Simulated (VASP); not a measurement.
VASP, PAW. Cohesive energy of MgSe (rock salt) (static; atoms at Hund's-rule spin).

```json
[
 {"level": "LDA", "cohesive energy (eV/atom)": "4.00"},
 {"level": "RPBE", "cohesive energy (eV/atom)": "3.00"}
]
```

Task: Estimate the cohesive energy from PBE, r2SCAN, PBE-D3(BJ).

Result: 
| Property | Value |
|---|---|
| PBE | 3.30 eV/atom |
| r2SCAN | 3.58 eV/atom |
| PBE-D3(BJ) | 3.67 eV/atom |

Only levels that ran to the end are used. Left out are those held back, those with too coarse a band path, GW runs whose mesh misses a band edge, hybrids' fits of cells that aren't cubic and levels without matching references; a question may draw on a part of the rest.
